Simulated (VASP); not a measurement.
Wanted: the native input for a VASP 6.6.1 run.

```yaml
Task: single point
Functional: PBE
Dispersion: D3(BJ)
Potentials_or_basis: VASP PAW PBE potentials, release 64 (As, Sb)
Cutoff: 520 eV
k_mesh: 9 × 9 × 1
Occupations: gaussian, width 0.05 eV
Spin: no spin polarisation
Dipole_correction: yes
Further_INCAR_settings: ALGO = Normal; EDIFF = 1e-06; NBANDS = 18
```

The structure of SbAs lies in POSCAR:

```
SbAs
1.0
    3.8235740955      0.0000000000      0.0000000000
   -1.9117870477      3.3113122999      0.0000000000
    0.0000000000      0.0000000000     20.5389605905
As Sb
2 2
Direct
    0.3333333333      0.6666666667      0.2930761890
    0.3333333333      1.6666666667      0.5730066299
    0.6666666667      0.3333333333      0.2190957999
    0.6666666667      1.3333333333      0.4990262409
```

The cell was built by a generator and needn't be a form met in nature.

The input as run:

INCAR

```
PREC = Accurate ; ENCUT = 520
EDIFF = 1E-6 ; ISMEAR = 0
SIGMA = 0.05 ; LREAL = F
LASPH = T ; NELM = 100
ALGO = Normal ; ISIF = 2
LWAVE = F ; LCHARG = F
LDIPOL = T ; IDIPOL = 3
DIPOL = 0.5 0.5 0.396 ; GGA = PE
IVDW = 12 ; NBANDS = 18
```

KPOINTS

```
Automatic mesh
0
Gamma
  9 9 1
```

Potentials or basis: VASP PAW PBE potentials, release 64 (As, Sb).

Command:

```bash
$ cat potpaw_PBE.64/As/POTCAR potpaw_PBE.64/Sb/POTCAR > POTCAR
$ mpirun -np 1 vasp_std > vasp.out
```

Results of the run:

* Largest force: 0.179 eV/Å
* Band gap on the k mesh: 1.04 eV, indirect (least direct gap 1.49 eV)
* Dispersion energy per atom: -0.263 eV

Caveat: spin-orbit coupling is left out, which moves the levels of the heavy elements.

Run time: 110 s on 1 thread of Intel(R) Xeon(R) Platinum 8259CL CPU @ 2.50GHz (Skylake/Cascade Lake), with other jobs on the host, peak memory 0.36 GiB.
